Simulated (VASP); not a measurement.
Method: modified Becke-Johnson potential (mBJ) with spin-orbit coupling, VASP's PBE PAW potentials (set 64) (plane waves; VASP).

VASP input:

File POSCAR:
```
Ga4As3P
1.0
  5.6817630074   0.0000000000   0.0000000000
  0.0000000000   5.6817630074   0.0000000000
  0.0000000000   0.0000000000   5.6817630074
Ga P As
4 1 3
Direct
  0.0047694183   0.0047694183   0.0047694183
  0.4952305817   0.4952305817   0.0047694183
  0.4952305817   0.0047694183   0.4952305817
  0.0047694183   0.4952305817   0.4952305817
  0.2500000000   0.2500000000   0.2500000000
  0.7500000000   0.7500000000   0.2500000000
  0.7500000000   0.2500000000   0.7500000000
  0.2500000000   0.7500000000   0.7500000000
```

**KPOINTS**
```
Automatic mesh
0
Gamma
4 4 4
0 0 0
```

**INCAR**
```
SYSTEM = Ga4As3P
PREC = Accurate; ENCUT = 400; LREAL = .False.
LASPH = .True.
EDIFF = 1E-6; NELM = 200; ALGO = Normal
LMAXMIX = 4; LMIXTAU = .True.
ISMEAR = 0; SIGMA = 0.05
METAGGA = MBJ; GGA_COMPAT = .False.
MAGMOM = 24*0; LSORBIT = .True.
ISIF = 0
LWAVE = .False.; LCHARG = .False.
```

POTCAR, in this order: Ga_d P As (PBE.64 set). Program: vasp_ncl. Read from the step before: WAVECAR.

The resulting files:

OUTCAR:
```
 ion  position               nearest neighbor table
   1  0.005  0.005  0.005-   5 2.41   6 2.48   7 2.48   8 2.48
   2  0.495  0.495  0.005-   5 2.41   6 2.48   7 2.48   8 2.48
   3  0.495  0.005  0.495-   5 2.41   6 2.48   7 2.48   8 2.48
   4  0.005  0.495  0.495-   5 2.41   6 2.48   7 2.48   8 2.48
   5  0.250  0.250  0.250-   1 2.41   2 2.41   3 2.41   4 2.41
   6  0.750  0.750  0.250-   1 2.48   2 2.48   3 2.48   4 2.48
   7  0.750  0.250  0.750-   1 2.48   2 2.48   3 2.48   4 2.48
   8  0.250  0.750  0.750-   1 2.48   2 2.48   3 2.48   4 2.48
  LATTYP: Found a simple cubic cell.
 ALAT       =     5.6817630074
 Subroutine PRICEL returns:
 Original cell was already a primitive cell.
 Subroutine GETGRP returns: Found 24 space group operations
The static configuration has the point symmetry C_3v.
 The point group associated with its full space group is T_d .
The dynamic configuration has the point symmetry C_3v.
The overall configuration has the point symmetry C_3v.
 Subroutine INISYM returns: Found 24 space group operations
 Subroutine IBZKPT returns following result:
 Found     11 irreducible k-points:

 Following reciprocal coordinates:
            Coordinates               Weight
  0.000000  0.000000  0.000000      1.000000
  0.250000  0.000000  0.000000      6.000000
  0.500000  0.000000  0.000000      3.000000
  0.250000  0.250000  0.000000     12.000000
  0.500000  0.250000  0.000000     12.000000
  0.500000  0.500000  0.000000      3.000000
  0.250000  0.250000  0.250000      4.000000
 -0.250000 -0.250000 -0.250000      4.000000
  0.500000  0.250000  0.250000     12.000000
  0.500000  0.500000  0.250000      6.000000
  0.500000  0.500000  0.500000      1.000000
   k-points           NKPTS =     11   k-points in BZ     NKDIM =     11   number of bands    NBANDS=     86
   number of dos      NEDOS =    301   number of ions     NIONS =      8
   total plane-waves  NPLWV =  64000
   dimension x,y,z NGX =    40 NGY =   40 NGZ =   40
   dimension x,y,z NGXF=    80 NGYF=   80 NGZF=   80
...
```

File OSZICAR:
```
       N       E                     dE             d eps       ncg     rms          rms(c)
DAV:   1     0.789425267979E+03    0.78943E+03   -0.85988E+00  2574   0.289E+01    0.259E+00
DAV:   2     0.789175378043E+03   -0.24989E+00   -0.57312E+00  1892   0.139E+01    0.571E+00
DAV:   3     0.789266305449E+03    0.90927E-01   -0.42434E-01  2494   0.431E+00    0.573E+00
DAV:   4     0.789213462375E+03   -0.52843E-01   -0.22249E-02  2442   0.659E-01    0.597E+00
DAV:   5     0.790903536714E+03    0.16901E+01   -0.18694E-01  2456   0.477E+00    0.362E+00
DAV:   6     0.792821776932E+03    0.19182E+01   -0.34556E-01  1928   0.257E+00    0.244E+00
DAV:   7     0.792935509387E+03    0.11373E+00   -0.10829E-01  2030   0.149E+00    0.201E+00
DAV:   8     0.793223406360E+03    0.28790E+00   -0.18980E-02  2014   0.511E-01    0.202E+00
DAV:   9     0.793427867800E+03    0.20446E+00   -0.43844E-02  2066   0.134E+00    0.152E+00
DAV:  10     0.793347138780E+03   -0.80729E-01   -0.29521E-02  2150   0.103E+00    0.114E+00
DAV:  11     0.793332854012E+03   -0.14285E-01   -0.12019E-03  2800   0.182E-01    0.112E+00
DAV:  12     0.793292884399E+03   -0.39970E-01   -0.67658E-04  2066   0.130E-01    0.102E+00
DAV:  13     0.793224627705E+03   -0.68257E-01   -0.93174E-03  2018   0.436E-01    0.716E-01
DAV:  14     0.793223462981E+03   -0.11647E-02   -0.48293E-03  2388   0.303E-01    0.550E-01
DAV:  15     0.793221390172E+03   -0.20728E-02   -0.19893E-04  2646   0.753E-02    0.558E-01
DAV:  16     0.793204403730E+03   -0.16986E-01   -0.51096E-05  1676   0.315E-02    0.560E-01
DAV:  17     0.793195752839E+03   -0.86509E-02   -0.19014E-05  2066   0.283E-02    0.565E-01
DAV:  18     0.793121109078E+03   -0.74644E-01   -0.60318E-04  2046   0.158E-01    0.510E-01
DAV:  19     0.793092535586E+03   -0.28573E-01   -0.56874E-04  2254   0.173E-01    0.503E-01
DAV:  20     0.793115220795E+03    0.22685E-01   -0.30348E-04  2060   0.837E-02    0.349E-01
DAV:  21     0.793127442408E+03    0.12222E-01   -0.15547E-04  2580   0.936E-02    0.201E-01
DAV:  22     0.793126813895E+03   -0.62851E-03   -0.57766E-05  2062   0.539E-02    0.117E-01
DAV:  23     0.793134000747E+03    0.71869E-02   -0.19822E-05  1992   0.254E-02    0.702E-02
DAV:  24     0.793143290935E+03    0.92902E-02   -0.14590E-04  2032   0.530E-02    0.472E-02
DAV:  25     0.793140805945E+03   -0.24850E-02   -0.29973E-05  2142   0.280E-02    0.520E-02
DAV:  26     0.793144115026E+03    0.33091E-02   -0.40133E-06  1716   0.125E-02    0.557E-02
DAV:  27     0.793144752686E+03    0.63766E-03   -0.28490E-06  1630   0.124E-02    0.253E-02
DAV:  28     0.793145069600E+03    0.31691E-03   -0.31635E-06  1716   0.109E-02    0.152E-02
DAV:  29     0.793144512796E+03   -0.55680E-03   -0.73846E-07  1186   0.548E-03    0.142E-02
DAV:  30     0.793143226857E+03   -0.12859E-02   -0.35665E-07  1192   0.436E-03    0.109E-02
DAV:  31     0.793141224272E+03   -0.20026E-02   -0.17377E-06  1792   0.531E-03    0.522E-03
DAV:  32     0.793140248091E+03   -0.97618E-03   -0.35909E-07  1114   0.335E-03    0.375E-03
DAV:  33     0.793139868675E+03   -0.37942E-03   -0.14758E-07  1108   0.239E-03    0.305E-03
DAV:  34     0.793139598714E+03   -0.26996E-03   -0.58232E-08  1108   0.181E-03    0.146E-03
DAV:  35     0.793139453353E+03   -0.14536E-03   -0.34639E-08  1108   0.138E-03    0.101E-03
DAV:  36     0.793139338860E+03   -0.11449E-03   -0.15087E-08  1108   0.105E-03    0.354E-04
DAV:  37     0.793139344469E+03    0.56092E-05   -0.90738E-09  1108   0.737E-04    0.118E-04
DAV:  38     0.793139352753E+03    0.82832E-05   -0.35738E-09  1108   0.519E-04    0.778E-05
DAV:  39     0.793139337958E+03   -0.14795E-04   -0.16504E-09  1108   0.304E-04    0.932E-05
DAV:  40     0.793139360428E+03    0.22471E-04   -0.83578E-10  1096   0.236E-04    0.483E-05
DAV:  41     0.793139322988E+03   -0.37441E-04   -0.53760E-10  1090   0.158E-04    0.745E-05
DAV:  42     0.793139338695E+03    0.15707E-04   -0.33145E-10  1090   0.154E-04    0.157E-05
DAV:  43     0.793139335844E+03   -0.28510E-05   -0.17006E-10  1090   0.907E-05    0.146E-05
DAV:  44     0.793139336529E+03    0.68508E-06   -0.98329E-11  1090   0.733E-05
   1 F= 0.79313934E+03 E0= 0.79313934E+03  d E =-.169124E-11  mag=     0.0000    -0.0000    -0.0000
```

### OUTCAR
```
------------------------ aborting loop because EDIFF is reached ----------------------------------------
  volume of cell :      183.42
      direct lattice vectors                 reciprocal lattice vectors
     5.681763007  0.000000000  0.000000000     0.176001709  0.000000000  0.000000000
     0.000000000  5.681763007  0.000000000     0.000000000  0.176001709  0.000000000
     0.000000000  0.000000000  5.681763007     0.000000000  0.000000000  0.176001709
 POSITION                                       TOTAL-FORCE (eV/Angst)
 -----------------------------------------------------------------------------------
      0.02710      0.02710      0.02710        -0.172628     -0.172628     -0.172628
      2.81378      2.81378      0.02710         0.172628      0.172628     -0.172628
      2.81378      0.02710      2.81378         0.172628     -0.172628      0.172628
      0.02710      2.81378      2.81378        -0.172628      0.172628      0.172628
      1.42044      1.42044      1.42044        -0.000000      0.000000     -0.000000
      4.26132      4.26132      1.42044        -0.000000     -0.000000      0.000000
      4.26132      1.42044      4.26132        -0.000000     -0.000000     -0.000000
      1.42044      4.26132      4.26132        -0.000000      0.000000     -0.000000
 -----------------------------------------------------------------------------------
    total drift:                               -0.000000     -0.000000     -0.000000
  FREE ENERGIE OF THE ION-ELECTRON SYSTEM (eV)
  ---------------------------------------------------
  free  energy   TOTEN  =       793.1393365289 eV

  energy  without entropy=      793.1393365289  energy(sigma->0) =      793.13933653

     CMBJ =    1.0000

     CMBJA=   -0.0120

     CMBJB=    1.0230

     CMBJE=    0.5000

    CMBJ =    1.2277

 Ion:    1  E_soc:     -0.0107948

 Ion:    2  E_soc:     -0.0107948

 Ion:    3  E_soc:     -0.0107948

 Ion:    4  E_soc:     -0.0107948

 Ion:    5  E_soc:     -0.0008929

 Ion:    6  E_soc:     -0.0217048

 Ion:    7  E_soc:     -0.0217048

 Ion:    8  E_soc:     -0.0217048
```
(Selected blocks of OUTCAR.)

File OUTCAR:
```
 val. band max:        3.7768828405   @ k =   0.0000   0.0000   0.0000

 cond. band min:       5.2552940899   @ k =   0.0000   0.0000   0.0000


 Fermi energy:         4.0008893849

 k-point     1 :       0.0000    0.0000    0.0000
  band No.  band energies     occupation
      1     -11.4507      1.00000
      2     -11.4507      1.00000
      3     -11.4507      1.00000
      4     -11.4507      1.00000
      5     -11.4471      1.00000
      6     -11.4471      1.00000
      7     -11.4161      1.00000
      8     -11.4161      1.00000
      9     -11.4161      1.00000
     10     -11.4161      1.00000
     11     -11.3968      1.00000
     12     -11.3968      1.00000
     13     -11.3968      1.00000
     14     -11.3968      1.00000
     15     -11.3898      1.00000
     16     -11.3898      1.00000
     17     -11.0063      1.00000
     18     -11.0063      1.00000
     19     -11.0063      1.00000
     20     -11.0063      1.00000
     21     -11.0043      1.00000
     22     -11.0043      1.00000
     23     -10.9961      1.00000
     24     -10.9961      1.00000
     25     -10.9225      1.00000
     26     -10.9225      1.00000
     27     -10.9212      1.00000
     28     -10.9212      1.00000
     29     -10.9212      1.00000
     30     -10.9212      1.00000
     31     -10.9192      1.00000
     32     -10.9192      1.00000
     33     -10.9192      1.00000
     34     -10.9192      1.00000
     35     -10.9162      1.00000
     36     -10.9162      1.00000
     37     -10.9093      1.00000
     38     -10.9093      1.00000
     39     -10.9093      1.00000
     40     -10.9093      1.00000
     41      -8.4297      1.00000
     42      -8.4297      1.00000
     43      -6.1047      1.00000
     44      -6.1047      1.00000
     45      -6.1047      1.00000
     46      -6.1047      1.00000
     47      -5.9895      1.00000
     48      -5.9895      1.00000
     49      -2.5444      1.00000
     50      -2.5444      1.00000
     51      -2.5444      1.00000
...
```

mBJ is a potential without an energy functional, so only the levels count.

The cell's shape comes from a PBE relaxation.
